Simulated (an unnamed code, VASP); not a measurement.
**SnSeS: VASP beside the unnamed code**

Wanted: the spread between two codes on one cell, functional and k mesh. The structure shown is the end of the unnamed-code relaxation below.

Method: plane waves, with VASP 6.6.1 beside it; PBEsol, in the unnamed code.

### Step 1. Set-up

The cell holds 3 atoms: 1 Sn, 1 S and 1 Se. Cell: a = 3.725 Å, b = 3.837 Å, c = 30.000 Å, α = 90.0°, β = 90.0°, γ = 119.0°. Vacuum lies along c.

Coordinates:

```cif
data_structure
_symmetry_space_group_name_H-M 'P 1'
_symmetry_Int_Tables_number 1
_cell_length_a 3.7245
_cell_length_b 3.8368
_cell_length_c 30.0000
_cell_angle_alpha 90.000
_cell_angle_beta 90.000
_cell_angle_gamma 119.037
_cell_volume 374.83
loop_
_atom_site_label
_atom_site_type_symbol
_atom_site_fract_x
_atom_site_fract_y
_atom_site_fract_z
_atom_site_occupancy
Sn1 Sn 0.99919 0.99839 0.33391 1
S2 S 0.33379 0.66757 0.38151 1
Se3 Se 0.66702 0.33404 0.28124 1
```

### Step 2. The unnamed code: relaxation, PBEsol

The unnamed code runs on its PAW soft_1 files.

This run makes the geometry at which the two programs are then compared.

Input file input.yaml:

```yaml
crystal:
  lattice:
    - [3.7245322168, 0.0, 0.0]
    - [-1.8622661084, 3.3545610977, 0.0]
    - [0.0, 0.0, 30.0]
  atoms:
    - { symbol: Sn, position: [-0.0005477819, -0.0010955638, 0.3339186343] }
    - { symbol: S, position: [0.3334379656, 0.6668759313, 0.3817275884] }
    - { symbol: Se, position: [0.6671098163, 0.3342196326, 0.2810204442] }
  periodic: [true, true, false]
kpoints:
  mp_grid: { grid: [9, 9, 1] }
hamiltonian:
  xc: pbesol
  pseudopotentials: { kind: paw, paw: { folder: soft_1 }, xc_functional: pbe }
scf:
  occupations: { method: gaussian, width: 0.02 }
output:
  forces: true
  stress: true
  eigenvalues: true
relax:
  adjacent_minimum: "off"
  f_tol: 0.001
  max_steps: 60
```

Started as:

```
$ dft run input.yaml --threads 8 --pin off --max-ram 16384MiB --backend cpu --events-out ev --progress --plain --runs-dir out
```

Numbers of over 12 decimals in the logs are rounded to 6 here.

Output:

```text
Warning: output.stress: scf.convergence.dr2_threshold = 1e-9 eV (the default of a walk held to its f_tol) is looser than the 3e-10 eV advised for a printed stress (1e-10 eV for each atom of the cell: 3). What an SCF threshold leaves in a stress goes as its square root, and in the free energy as the threshold itself, and one threshold admits the most on a small cell: [figures from the program's tests cut] Every solve  [...]
Engine: dft, aarch64-unknown-linux-gnu
Pseudopotentials: kind: paw
Pseudopotential: Sn, paw, valence charge 14, recommended cutoff 420 eV (normal), soft_1/Sn.paw
Pseudopotential: S, paw, valence charge 6, recommended cutoff 420 eV (normal), soft_1/S.paw
Pseudopotential: Se, paw, valence charge 16, recommended cutoff 420 eV (normal), soft_1/Se.paw
Functional definition: PBEsol
  exchange = pbesol_x
  correlation = pbesol_c
Crystal: 3 atoms, lattice volume = 374.825 Å³
Basis set: ecut = 420 eV, 7349 PW (Γ), exchange–correlation on 50×54×432 points (8 copies of the dense FFT grid, shifted against one another)
Bands: 22, of which v1, the nominal top of the filled ones, is band 18 counted from 1 (17 counted from 0)
Symmetry: 2 space group operations
Space group: Cm (ITA 8), of the structure as read, at distance tolerance 7.2e-5 Å
k-points: 25 of 81 (time reversal used)
Non-local potential: Sn, projectors of the file, l = 0: 2, l = 1: 2, l = 2: 2, l = 3: 1
Non-local potential: S, projectors of the file, l = 0: 2, l = 1: 2, l = 2: 1
Non-local potential: Se, projectors of the file, l = 0: 2, l = 1: 2, l = 2: 3, l = 3: 1
PAW form: soft (Blöchl's): semilocal exchange-correlation on the pseudo side does not see the compensation charge
PAW frozen core: Sn, regenerated for the run's functional, and the local potential with it (the file was generated under x = pbe(κ = 0.804, μ = 0.219515), c = pbe(β = 0.066725))
PAW frozen core: S, regenerated for the run's functional, and the local potential with it (the file was generated under x = pbe(κ = 0.804, μ = 0.219515), c = pbe(β = 0.066725))
PAW frozen core: Se, regenerated for the run's functional, and the local potential with it (the file was generated under x = pbe(κ = 0.804, μ = 0.219515), c = pbe(β = 0.066725))
PAW one-centre angular grid: Sn, 590 points (default); XC on 64 Gauss nodes
PAW one-centre angular grid: S, 110 points (default); XC on 64 Gauss nodes
PAW one-centre angular grid: Se, 590 points (default); XC on 64 Gauss nodes
Initial density: superposition of atomic densities (neutral atoms: chi_scale 0, normalization atom)
Initial wavefunctions: pseudopotential atomic-orbital guess
Functional: x = pbesol(κ = 0.804, μ = 0.123457), c = pbesol(β = 0.046)
SCF iter   1: F=—  HF=-12260.383986 eV  |F-HF|=—  |Δ(HF+E_count)|=         —  Δρ=1.51e-2  dr2=1.36e0  ethr=3.10e-3  ⟨swp⟩=15.8  Hψ=4594  notcnv=0
preconditioner: auto → none  [insulator: Δε(μ)=1.171 eV  Ē_g=15.252 eV  σ=0.020 eV  W_gap=1.00  n_scr=16 (ndim 8)  ℏωp=9.8 eV  f_vac=0.769  D(μ)=0.00/eV (n_scr^D=0)  ε∞_Penn≈1.4]
SCF iter   2: F=—  HF=-12260.117964 eV  |F-HF|=—  |Δ(HF+E_count)|=   2.66e-1  Δρ=8.39e-3  dr2=9.12e-1  ethr=3.10e-3  ⟨swp⟩=5.0  Hψ=1531  notcnv=0
SCF iter   3: F=—  HF=-12260.195724 eV  |F-HF|=—  |Δ(HF+E_count)|=   7.78e-2  Δρ=7.39e-3  dr2=1.96e0  ethr=2.53e-3  ⟨swp⟩=4.8  Hψ=1036  notcnv=0
SCF iter   4: F=—  HF=-12259.989451 eV  |F-HF|=—  |Δ(HF+E_count)|=   2.06e-1  Δρ=3.39e-3  dr2=5.38e-2  ethr=2.53e-3  ⟨swp⟩=3.9  Hψ=935  notcnv=0
SCF iter   5: F=—  HF=-12259.984450 eV  |F-HF|=—  |Δ(HF+E_count)|=   5.00e-3  Δρ=1.48e-3  dr2=5.08e-3  ethr=1.49e-4  ⟨swp⟩=3.9  Hψ=973  notcnv=0
SCF iter   6: F=—  HF=-12259.984605 eV  |F-HF|=—  |Δ(HF+E_count)|=   1.55e-4  Δρ=2.86e-4  dr2=3.67e-4  ethr=1.41e-5  ⟨swp⟩=3.6  Hψ=1285  notcnv=0
SCF iter   7: F=—  HF=-12259.984577 eV  |F-HF|=—  |Δ(HF+E_count)|=   2.84e-5  Δρ=7.24e-5  dr2=3.05e-5  ethr=1.02e-6  ⟨swp⟩=3.7  Hψ=1207  notcnv=0
SCF iter   8: F=—  HF=-12259.984618 eV  |F-HF|=—  |Δ(HF+E_count)|=   4.17e-5  Δρ=2.62e-5  dr2=3.53e-6  ethr=8.48e-8  ⟨swp⟩=3.1  Hψ=884  notcnv=0
SCF iter   9: F=—  HF=-12259.984618 eV  |F-HF|=—  |Δ(HF+E_count)|=   1.12e-7  Δρ=8.29e-6  dr2=2.16e-7  ethr=9.82e-9  ⟨swp⟩=3.5  Hψ=1193  notcnv=0
SCF iter  10: F=-12259.984618 eV  HF=-12259.984618 eV  |F-HF|=4.78e-8  |Δ(HF+E_count)|=   4.05e-8  Δρ=3.33e-6  dr2=5.82e-8  ethr=2.78e-10  ⟨swp⟩=10.0  Hψ=3030  notcnv=0
SCF 1 converged in 10 iterations: F = -12259.984618 eV  dr2 = 5.82e-8
  greatest PAW one-centre occupation: 1.000 electrons in one spin orbital (limit 2), on the Se atom at site 2 (counted from 0), in its partial waves of l = 2
relax step   1: F+E_penalty+E_count = -12259.98461831 eV  Δ(F+E_penalty+E_count) = +0.000e0 eV  max|allowed force component| = 6.356e-2 eV/Å  Δτ_max = 0.0000 Å  (10 SCF iters, dr2 threshold 1.00e-7 eV, accepted)
[...]
relax step   2: F+E_penalty+E_count = -12259.98363208 eV  Δ(F+E_penalty+E_count) = +9.862e-4 eV  max|allowed force component| = 1.361e-1 eV/Å  Δτ_max = 0.0193 Å  (6 SCF iters, dr2 threshold 2.52e-7 eV, rejected (line search))
[...]
relax step   3: F+E_penalty+E_count = -12259.98503805 eV  Δ(F+E_penalty+E_count) = -4.197e-4 eV  max|allowed force component| = 7.285e-3 eV/Å  Δτ_max = 0.0066 Å  (6 SCF iters, dr2 threshold 1.00e-7 eV, accepted)
[...]
relax step   4: F+E_penalty+E_count = -12259.98504677 eV  Δ(F+E_penalty+E_count) = -8.721e-6 eV  max|allowed force component| = 3.275e-3 eV/Å  Δτ_max = 0.0018 Å  (6 SCF iters, dr2 threshold 3.32e-9 eV, accepted)
[...]
relax step   5: F+E_penalty+E_count = -12259.98504743 eV  Δ(F+E_penalty+E_count) = -6.579e-7 eV  max|allowed force component| = 1.464e-4 eV/Å  Δτ_max = 0.0003 Å  (5 SCF iters, accepted)
SCF converged after 5 iterations
Free energy (F): -12259.985047 eV
Harris-Foulkes:  -12259.985047 eV  (|F-HF|=5.31e-10)
Internal energy: -12259.985047 eV  (E = F + TS)
E sigma→0 (E₀):  -12259.985047 eV
Fermi energy:    -5.824270 eV
--- Per-component energies (eV) ---
  E_band       = -982.130571
  E_kinetic    = 383.545281
  E_local      = -61189.795889  (includes V_loc(G=0)·N_el)
  E_nonlocal   = -171.074442
  E_hartree    = 30386.140472
  E_xc         = -295.679738
  E_vxc        = -251.328920  (∫ρ·V_xc dr)
  E_paw        = -6976.718090  (= ΣΔE_a)
  E_vpaw       = -525.760311  (= ΣTr[D̂ρ^β])
  E_aug_tail   = -0.000088  (compensation charges beyond the density's cutoff)
  E_ewald      = 25602.242206
  E_core_change = 1.355241  (= ΣΔE_core)
  E_smearing   = -0.000000  (= −TS)
  E_closure    = 0.000000  (closes the sum)
  Σ components = -12259.985047   (vs F -12259.985047, Δ=0.00e0)
--- Forces (eV/Å), atoms counted from 1 ---
  atom   1  Sn     0.00000000     0.00005771    -0.00014690
  atom   2  S      0.00000000    -0.00000977     0.00007813
  atom   3  Se     0.00000000    -0.00005014     0.00006740
  max |Σ_I F_I| component: 2.19e-6 eV/Å
--- 2D stress c σ (N/m, compression-positive) ---
       -0.562424       0.000000       0.000000
        0.000000      -2.415982       0.000000
        0.000000       0.000000       0.000000
  P = ½ c Tr σ = -1.4892 N/m
--- Band table (eV; the first three rows and the last of 25) ---
  k-point 0: bands = [... 14 lower, -7.1989, -7.1832, -6.5051, -6.2766, -4.7103, -3.2771, -1.7526, -1.4119]
  k-point 1: bands = [... 14 lower, -7.4367, -7.2490, -7.0584, -6.2724, -4.2079, -2.4996, -1.9286, -1.1445]
  k-point 2: bands = [... 14 lower, -8.0706, -7.9067, -7.0569, -6.3388, -4.1529, -2.0664, -0.9679, -0.5824]
  k-point 24: bands = [... 14 lower, -9.5771, -8.3624, -7.4747, -6.7659, -4.2797, -1.3783, -0.6008, -0.3676]
--- Relaxed structure (5 steps of the walk, 4 accepted, 0 SCFs on fresh bases) ---
  F+E_penalty+E_count = -12259.98504743 eV   max|allowed force component| = 1.464e-4 eV/Å
  cell:  # Å, volume = 374.8251 Å³
    - [3.7245322168, 0.0, 0.0]
    - [-1.8622661084, 3.3545610977, 0.0]
    - [0.0, 0.0, 30.0]
  atoms:
    - { symbol: Sn, position: [-0.000807378, -0.00161476, 0.333914] }
    - { symbol: S, position: [0.333786, 0.667573, 0.381513] }
    - { symbol: Se, position: [0.667021, 0.334042, 0.281239] }
```

The job ended after 12 s (8 threads of Arm Neoverse V2, shared host; peak memory 0.94 GiB).

In the SCF lines HF is the Harris–Foulkes energy and dr2 the Hartree energy of the density residual, in eV; the loop may stop once dr2 is under the threshold and the program's other checks hold. Hψ counts applications of the Hamiltonian.

### Step 3. VASP: single point, PBEsol, pair 1

The same cell, functional, mesh and smearing now go to VASP, with its own data sets.

Lines of VASP's logs that name or quote its potential files are left out.

Input file INCAR:

```
SYSTEM = SnSeS
PREC = Accurate
ENCUT = 400
EDIFF = 1E-06
NELM = 120
ISMEAR = 0
SIGMA = 0.02
LREAL = .FALSE.
ALGO = Normal
GGA = PS
NBANDS = 19
LORBIT = 11
LWAVE = .FALSE.
LCHARG = .FALSE.
ISIF = 2
LDIPOL = .TRUE.
IDIPOL = 3
DIPOL = 0.5 0.5 0.332
LVHAR = .TRUE.
LASPH = .TRUE.
GGA_COMPAT = .FALSE.
EFERMI = MIDGAP
NELMDL = -8
KPAR = 2
```

Input file POSCAR:

```
SnSeS
1.0
    3.7245322168      0.0000000000      0.0000000000
   -1.8622661084      3.3545610977      0.0000000000
    0.0000000000      0.0000000000     30.0000000000
Sn S Se
1 1 1
Direct
    0.9991926221      0.9983852443      0.3339140901
    0.3337863635      0.6675727271      0.3815133175
    0.6670210143      0.3340420287      0.2812392593
```

Input file KPOINTS:

```
Automatic mesh
0
Gamma
9 9 1
0 0 0
```

PAW data sets: Sn_d, S and Se (PBE family, release 64).

Started as:

```
$ mpirun -np 2 vasp_std
```

Output:

```text
[banner, memory and clock lines left out]
running    2 mpi-ranks, on    1 nodes
 distrk:  each k-point on    1 cores,    2 groups
 distr:  one band on    1 cores,    1 groups

 POSCAR found type information on POSCAR SnS Se
 POSCAR found :  3 types and       3 ions
|                                                                             |
|               ----> ADVICE to this user running VASP <----                  |
|                                                                             |
|     You enforced a specific xc type in the INCAR file but a different       |
|     [... a line on the potential file left out ...]
|     I HOPE YOU KNOW WHAT YOU ARE DOING!                                     |
|                                                                             |

 LDA part: xc-table for (Slater+PW92), standard interpolation
 POSCAR, INCAR and KPOINTS ok, starting setup
 FFT: planning ... GRIDC
 FFT: planning ... GRID_SOFT
 FFT: planning ... GRID
 WAVECAR not read
 entering main loop
       N       E                     dE             d eps       ncg     rms          rms(c)
DAV:   1     0.169811737767E+03    0.16981E+03   -0.94355E+03  1150   0.843E+02
DAV:   2     0.715185143195E+01   -0.16266E+03   -0.15894E+03  1289   0.214E+02
DAV:   3    -0.132329048462E+02   -0.20385E+02   -0.20315E+02  1159   0.872E+01
DAV:   4    -0.138940331320E+02   -0.66113E+00   -0.66021E+00  1379   0.191E+01
DAV:   5    -0.139057210303E+02   -0.11688E-01   -0.11687E-01  1406   0.247E+00
DAV:   6    -0.139059796622E+02   -0.25863E-03   -0.25863E-03  1365   0.289E-01
DAV:   7    -0.139059843621E+02   -0.46999E-05   -0.46999E-05  1446   0.404E-02
DAV:   8    -0.139059844612E+02   -0.99077E-07   -0.99035E-07  1213   0.530E-03    0.641E+00
DAV:   9    -0.135398994751E+02    0.36608E+00   -0.82524E-01  1488   0.969E+00    0.442E+00
DAV:  10    -0.135129465437E+02    0.26953E-01   -0.33968E-01  1145   0.417E+00    0.715E-01
DAV:  11    -0.135051257517E+02    0.78208E-02   -0.55488E-02  1190   0.223E+00    0.350E-01
DAV:  12    -0.135052268642E+02   -0.10111E-03   -0.57019E-03  1096   0.447E-01    0.159E-01
DAV:  13    -0.135052410189E+02   -0.14155E-04   -0.65038E-04  1347   0.219E-01    0.802E-02
DAV:  14    -0.135052475882E+02   -0.65692E-05   -0.78616E-05  1307   0.536E-02    0.387E-02
DAV:  15    -0.135052574537E+02   -0.98656E-05   -0.26195E-05  1197   0.342E-02    0.109E-02
DAV:  16    -0.135052742795E+02   -0.16826E-04   -0.13880E-05  1240   0.223E-02    0.778E-03
DAV:  17    -0.135053131347E+02   -0.38855E-04   -0.11862E-05  1109   0.157E-02    0.787E-03
DAV:  18    -0.135053331668E+02   -0.20032E-04   -0.29526E-06  1077   0.791E-03    0.668E-03
DAV:  19    -0.135053573529E+02   -0.24186E-04   -0.11367E-06   947   0.486E-03    0.181E-03
DAV:  20    -0.135053771784E+02   -0.19826E-04   -0.12974E-06   965   0.329E-03    0.202E-03
DAV:  21    -0.135053875501E+02   -0.10372E-04   -0.20574E-07  1061   0.232E-03    0.850E-04
DAV:  22    -0.135053917241E+02   -0.41740E-05   -0.66256E-08  1062   0.994E-04    0.101E-03
DAV:  23    -0.135053943171E+02   -0.25930E-05   -0.51416E-08  1048   0.114E-03    0.248E-04
DAV:  24    -0.135053950268E+02   -0.70961E-06   -0.82307E-09   994   0.370E-04
   1 F= -.13505395E+02 E0= -.13505395E+02  d E =0.000000E+00
```

Parts of OUTCAR (step 3):

```text
ion  position               nearest neighbor table
   1  0.999  0.998  0.334-   2 2.60   2 2.60   2 2.66   3 2.69   3 2.69   3 2.73
   2  0.334  0.668  0.382-   1 2.60   1 2.60   1 2.66
   3  0.667  0.334  0.281-   1 2.69   1 2.69   1 2.73

  LATTYP: Found a base centered orthorhombic cell.
 ALAT       =     3.7245322168
 B/A-ratio  =     1.8013328399
 C/A-ratio  =     8.0547027798

 Subroutine GETGRP returns: Found  2 space group operations
 (whereof  2 operations were pure point group operations)

The static configuration has the point symmetry C_1h.

 Found     25 irreducible k-points:

   k-points           NKPTS =     25   k-points in BZ     NKDIM =     25   number of bands    NBANDS=     19

   dimension x,y,z NGX =    24 NGY =   28 NGZ =  196
   dimension x,y,z NGXF=    48 NGYF=   56 NGZF=  392

   ENCUT  =  400.0 eV  29.40 Ry    5.42 a.u.   6.07  6.26 48.92*2*pi/ulx,y,z

   NELECT =      26.0000    total number of electrons

 k-points in reciprocal lattice and weights: Automatic mesh
   0.00000000  0.00000000  0.00000000       0.012
   0.11111111  0.00000000  0.00000000       0.049
   0.22222222  0.00000000  0.00000000       0.049
   0.33333333  0.00000000  0.00000000       0.049
   0.44444444  0.00000000  0.00000000       0.049
   0.00000000  0.11111111  0.00000000       0.025
   0.11111111  0.11111111  0.00000000       0.049
   0.22222222  0.11111111  0.00000000       0.049
   0.33333333  0.11111111  0.00000000       0.049
[...]
0.00000000  0.44444444  0.00000000       0.025
   0.11111111  0.44444444  0.00000000       0.025

 dipolmoment           0.000000      0.000000      0.020039 electrons x Angstroem

 average (electrostatic) potential at core
       1-110.6395       2 -94.9005       3 -61.3144

 E-fermi :  -3.7572

 k-point     1 :       0.0000    0.0000    0.0000
  band No.  band energies     occupation
    ...
      9      -5.3508      2.00000
     10      -5.1353      2.00000
     11      -5.1218      2.00000
     12      -4.4366      2.00000
     13      -4.2076      2.00000
     14      -2.6377      0.00000
     15      -1.2119      0.00000
     16       0.3166      0.00000
     17       0.6576      0.00000
     18       1.5906      0.00000
    ...

 k-point     2 :       0.1111    0.0000    0.0000
  band No.  band energies     occupation
    ...
      9      -5.9491      2.00000
     10      -5.5442      2.00000
     11      -5.1402      2.00000
     12      -4.9637      2.00000
     13      -4.3667      2.00000
     14      -2.1286      0.00000
     15      -0.6607      0.00000
     16       0.4939      0.00000
     17       0.7207      0.00000
     18       1.7847      0.00000
    ...

 k-point     3 :       0.2222    0.0000    0.0000
  band No.  band energies     occupation
    ...
      9      -7.1850      2.00000
     10      -6.0776      2.00000
     11      -5.9172      2.00000
     12      -5.0323      2.00000
     13      -4.4633      2.00000
     14      -2.1850      0.00000
     15      -0.2287      0.00000
     16       1.1459      0.00000
     17       1.4810      0.00000
     18       2.1248      0.00000
    ...

  Total       -0.4335110     -1.8778496      0.0130476      0.0000000      0.0009206      0.0000000
  in kB       -1.8530279     -8.0268045      0.0557716      0.0000000      0.0039350      0.0000000
  external PRESSURE =      -3.2746870 kB  Pullay stress =       0.0000000 kB

  energy-cutoff  :      400.00
  volume of cell :      374.83
      direct lattice vectors                 reciprocal lattice vectors
     3.724532217  0.000000000  0.000000000     0.268490093  0.149050795  0.000000000
    -1.862266108  3.354561098  0.000000000     0.000000000  0.298101591  0.000000000
     0.000000000  0.000000000 30.000000000     0.000000000  0.000000000  0.033333333

 POSITION                                       TOTAL-FORCE (eV/Angst)
 -----------------------------------------------------------------------------------
      1.86227      3.34914     10.01742         0.000000     -0.002316      0.010897
     -0.00000      2.23941     11.44540        -0.000000      0.001509      0.007668
      1.86227      1.12056      8.43718        -0.000000      0.000807     -0.018565
 -----------------------------------------------------------------------------------
    total drift:                               -0.000040      0.000463      0.001409

  FREE ENERGIE OF THE ION-ELECTRON SYSTEM (eV)
  ---------------------------------------------------
  free  energy   TOTEN  =       -13.5053950268 eV

  energy  without entropy=      -13.5053950268  energy(sigma->0) =      -13.50539503

 vacuum level on the upper side and lower side of the slab         2.203         1.913

 total charge
# of ion       s       p       d       tot
------------------------------------------
    1        1.039   1.017  10.113  12.169
    2        1.358   2.296   0.000   3.654
    3        1.483   2.312   0.026   3.822
--------------------------------------------------
tot          3.880   5.625  10.139  19.644

[... 3 further parts left out ...]
```

The gap is read on the k-mesh alone, so it is an upper bound where the band edges lie off the mesh. The PAW data sets were made with PBE, which is usual practice but a small mismatch for other functionals.

### Step 4. Differences

Known differences besides the potentials themselves: the unnamed code cuts the interaction across the vacuum, VASP repeats the sheet with a dipole correction (LDIPOL); the data sets hold 36 valence electrons in the unnamed code (on its PAW soft_1 files) and 26 in VASP; the cutoff is 420 eV in the unnamed code and 400 eV in VASP; the unnamed code makes its cores anew for this functional, VASP keeps those of its PBE data sets. Total energies have different zeros and are not compared.

The two programs side by side:

| quantity | unnamed code | VASP | difference |
| --- | --- | --- | --- |
| gap on the k mesh (eV) | 0.896 | 0.893 | +0.003 |

The largest component of a force difference here is 19 meV/Å. A gap on the mesh is an upper bound, since the band edges may lie between its points. Where the cell holds vacuum, a pressure given here is an average over it and none of the material.

(Continued in part 2 of 2.)

[Lines on the potential files, build, host, timing and source positions are cut from VASP's logs without a mark.]

[Logs are printed without paths, hosts, clocks, repeated set-up lines and the standing remarks that a program may print on its own settings, such as how far it seeks lower states.]

[Hosts, paths, dates, database ids (printed as entryN), source tags and the programs' standing remarks are cut or masked in the printed files.]

[VASP runs that did not converge can be left out without a line of their own.]
